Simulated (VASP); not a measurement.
These are PBE GGA, VASP's PBE PAW potentials (set 64) (plane waves; VASP) values and carry that method's errors.

VASP ran on this input.

**INCAR**
```
SYSTEM = SiC(100) slab
PREC = Normal
ENCUT = 450
EDIFF = 1E-6
NELM = 100
ALGO = Normal
LREAL = .FALSE.
LASPH = .TRUE.
ISMEAR = 0
SIGMA = 0.05
GGA = PE
LWAVE = .FALSE.
LCHARG = .FALSE.
NELMIN = 4
LDIPOL = .TRUE.
IDIPOL = 3
DIPOL = 0.5 0.5 0.5
LVHAR = .TRUE.
LORBIT = 11
```

### POSCAR
```
SiC(100) slab
25.7618680
  0.1970262828   0.0000000000   0.0000000000
  0.0000000000   0.1199870672   0.0000000000
  0.0000000000   0.0000000000   0.9999999939
Si C
8 8
direct
  0.0228574044   0.0000000000   0.6634635397
  0.4903197685   0.5000000000   0.6415170446
  0.0044733748   0.5000000000   0.5685700414
  0.5000264026   0.0000000000   0.5350629818
  0.0000264026   0.0000000000   0.4649370182
  0.5044733748   0.5000000000   0.4314299586
  0.9903197685   0.5000000000   0.3584829554
  0.5228574044   0.0000000000   0.3365364603
  0.3637528756   0.0000000000   0.6699295069
  0.8641095209   0.5000000000   0.6401600781
  0.3781160445   0.5000000000   0.5692051701
  0.8763446086   0.0000000000   0.5349882300
  0.3763446086   0.0000000000   0.4650117700
  0.8781160445   0.5000000000   0.4307948299
  0.3641095209   0.5000000000   0.3598399219
  0.8637528756   0.0000000000   0.3300704931
```

KPOINTS:
```
K-points
0
G
  4 7 1
0 0 0
```

POTCAR, in this order: Si C (PBE.64 set). Program: vasp_std. Read from the step before: WAVECAR.

The resulting files:

File OSZICAR:
```
       N       E                     dE             d eps       ncg     rms          rms(c)
DAV:   1    -0.115858852575E+03   -0.11586E+03   -0.17474E-05  1190   0.192E-02    0.376E-03
DAV:   2    -0.115858851771E+03    0.80399E-06   -0.59886E-06  1159   0.107E-02    0.262E-03
DAV:   3    -0.115858851653E+03    0.11844E-06   -0.65567E-07   733   0.377E-03    0.148E-03
DAV:   4    -0.115858851654E+03   -0.17144E-08   -0.21195E-07   673   0.233E-03
   1 F= -.11585885E+03 E0= -.11585885E+03  d E =-.229253E-11
```

OUTCAR:
```
------------------------ aborting loop because EDIFF is reached ----------------------------------------
  FORCE on cell =-STRESS in cart. coord.  units (eV):
  Direction    XX          YY          ZZ          XY          YZ          ZX
  --------------------------------------------------------------------------------------
  Total        2.9179611      4.4941691     -0.6084019      0.0000000      0.0000000      0.0000000
  in kB       11.5664325     17.8143237     -2.4116292      0.0000000      0.0000000      0.0000000
  external PRESSURE =       8.9897090 kB  Pullay stress =       0.0000000 kB
  volume of cell :      404.19
      direct lattice vectors                 reciprocal lattice vectors
     5.075765090  0.000000000  0.000000000     0.197014634  0.000000000  0.000000000
     0.000000000  3.091090986  0.000000000     0.000000000  0.323510374  0.000000000
     0.000000000  0.000000000 25.761867844     0.000000000  0.000000000  0.038817061
 POSITION                                       TOTAL-FORCE (eV/Angst)
 -----------------------------------------------------------------------------------
      0.11602      0.00000     17.09206         0.009765      0.000000      0.000629
      2.48875      1.54555     16.52668        -0.010383      0.000000     -0.015479
      0.02271      1.54555     14.64743        -0.008591      0.000000      0.020138
      2.53802      0.00000     13.78422         0.007039      0.000000     -0.005352
      0.00013      0.00000     11.97765         0.007039      0.000000      0.005352
      2.56059      1.54555     11.11444        -0.008591      0.000000     -0.020138
      5.02663      1.54555      9.23519        -0.010383      0.000000      0.015479
      2.65390      0.00000      8.66981         0.009765      0.000000     -0.000629
      1.84632      0.00000     17.25864        -0.005491      0.000000     -0.019285
      4.38602      1.54555     16.49172         0.006929      0.000000     -0.007485
      1.91923      1.54555     14.66379        -0.010660      0.000000     -0.027644
      4.44812      0.00000     13.78230         0.011392      0.000000      0.014228
      1.91024      0.00000     11.97957         0.011392      0.000000     -0.014228
      4.45711      1.54555     11.09808        -0.010660      0.000000      0.027644
      1.84813      1.54555      9.27015         0.006929      0.000000      0.007485
      4.38421      0.00000      8.50323        -0.005491      0.000000      0.019285
 -----------------------------------------------------------------------------------
    total drift:                                0.003225      0.000000      0.000006
  FREE ENERGIE OF THE ION-ELECTRON SYSTEM (eV)
  ---------------------------------------------------
  free  energy   TOTEN  =      -115.8588516545 eV

  energy  without entropy=     -115.8588516545  energy(sigma->0) =     -115.85885165

 total charge

# of ion       s       p       d       tot
------------------------------------------
    1        0.747   0.977   0.000   1.725
    2        0.706   0.966   0.000   1.672
    3        0.710   0.940   0.000   1.650
    4        0.709   0.957   0.000   1.667
    5        0.709   0.957   0.000   1.667
    6        0.710   0.940   0.000   1.650
    7        0.706   0.966   0.000   1.672
    8        0.747   0.977   0.000   1.725
    9        0.860   1.670   0.000   2.530
   10        0.848   1.684   0.000   2.532
   11        0.841   1.686   0.000   2.527
   12        0.839   1.690   0.000   2.529
   13        0.839   1.690   0.000   2.529
   14        0.841   1.686   0.000   2.527
   15        0.848   1.684   0.000   2.532
   16        0.860   1.670   0.000   2.530
--------------------------------------------------
tot         12.523  21.139   0.000  33.662
```
(Selected blocks of OUTCAR.)

### OUTCAR
```
 val. band max:        0.1488518811   @ k =   0.0000   0.0000   0.0000

 cond. band min:       1.6812889581   @ k =   0.5000   0.4286   0.0000


 Fermi energy:         0.3722816309

 k-point     1 :       0.0000    0.0000    0.0000
  band No.  band energies     occupation
      1     -15.2517      2.00000
      2     -14.7250      2.00000
      3     -13.7325      2.00000
      4     -12.5427      2.00000
      5     -11.7240      2.00000
      6     -11.2474      2.00000
      7     -10.5072      2.00000
      8     -10.0943      2.00000
      9      -8.4421      2.00000
     10      -8.0217      2.00000
     11      -7.5343      2.00000
     12      -7.3053      2.00000
     13      -5.6085      2.00000
     14      -5.5460      2.00000
     15      -5.0074      2.00000
     16      -3.5702      2.00000
     17      -3.2591      2.00000
     18      -3.1353      2.00000
     19      -3.0018      2.00000
     20      -2.4083      2.00000
     21      -2.3384      2.00000
     22      -1.5931      2.00000
     23      -1.3928      2.00000
     24      -1.2677      2.00000
     25      -1.1342      2.00000
     26      -1.0787      2.00000
     27      -0.9230      2.00000
     28      -0.4629      2.00000
     29      -0.3961      2.00000
     30      -0.2210      2.00000
     31      -0.0346      2.00000
     32       0.1489      2.00000
     33       2.6771      0.00000
     34       2.8668      0.00000
     35       3.0203      0.00000
     36       3.6811      0.00000
     37       4.2640      0.00000
     38       4.7001      0.00000
     39       4.9386      0.00000
     40       5.0452      0.00000
     41       5.5095      0.00000

 k-point     2 :       0.2500    0.0000    0.0000
  band No.  band energies     occupation
      1     -14.9575      2.00000
      2     -14.4461      2.00000
      3     -13.4729      2.00000
      4     -12.7059      2.00000
      5     -12.3033      2.00000
      6     -12.1700      2.00000
      7     -11.2978      2.00000
...
```

At this cut-off the stress carries a Pulay error, which pulls relaxed volumes low.

The cell is a thin slab with vacuum, built from SiC (wurtzite, the rare 2H polytype): (100) face.
